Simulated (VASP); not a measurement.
```xyz
2
Lattice="0.0000 2.2605 2.2605 2.2605 0.0000 2.2605 2.2605 2.2605 0.0000" Properties=species:S:1:pos:R:3 pbc="T T T"
B      0.0000     0.0000     0.0000
P      1.1303     1.1303     1.1303
```

Computed with PBEsol GGA, VASP's PBE PAW potentials (set 64) (plane waves; VASP 6.6.1). Numerical set-up: 600 eV cut-off, 12×12×12 Γ-centred mesh, Gaussian smearing of 0.050 eV, potentials B P.

Each row applies one change to this cell, which was relaxed at other settings and keeps the small stress of the first row; at a fixed cut-off the stress holds a Pulay part, so it need not integrate to ΔE exactly. Stress is in GPa, positive when the cell is compressed; gaps are those on the k-mesh, and 0.00 means metallic.

```
change                                            ΔE (meV/atom)   σxx   σyy    σzz  largest shear component, with its sign (GPa)  gap (eV)
------------------------------------------------  -------------  ----  ----  -----  --------------------------------------------  --------
none                                                        0.0  0.00  0.00   0.00                                          0.00      1.11
shear strain γ_xy = +0.5 % with the ions relaxed            0.2  0.01  0.01   0.00                                         -0.94      1.08
shear strain γ_xy = -0.5 % with the ions relaxed            0.2  0.01  0.01   0.00                                          0.94      1.08
shear strain γ_xy = +1.0 % with the ions relaxed            0.7  0.02  0.02   0.00                                         -1.89      1.05
shear strain γ_xy = -1.0 % with the ions relaxed            0.7  0.02  0.02   0.00                                          1.89      1.05
shear strain γ_xy = +1.5 % with the ions relaxed            1.5  0.04  0.04  -0.01                                         -2.82      1.01
shear strain γ_xy = -1.5 % with the ions relaxed            1.5  0.04  0.04  -0.01                                          2.82      1.01
shear strain γ_xy = +2.0 % with the ions relaxed            2.7  0.08  0.08  -0.01                                         -3.76      0.97
shear strain γ_xy = -2.0 % with the ions relaxed            2.7  0.08  0.08  -0.01                                          3.76      0.97
shear strain γ_xy = +2.5 % with the ions relaxed            4.2  0.12  0.12  -0.02                                         -4.71      0.92
shear strain γ_xy = -2.5 % with the ions relaxed            4.2  0.12  0.12  -0.02                                          4.71      0.92
shear strain γ_xy = +3.0 % with the ions relaxed            6.1  0.17  0.17  -0.02                                         -5.65      0.86
shear strain γ_xy = -3.0 % with the ions relaxed            6.1  0.17  0.17  -0.02                                          5.65      0.86
```

Failed runs are left out, and for metals the shear rows, which the mesh's noise covers.

The compound is BP in the zinc blende structure.
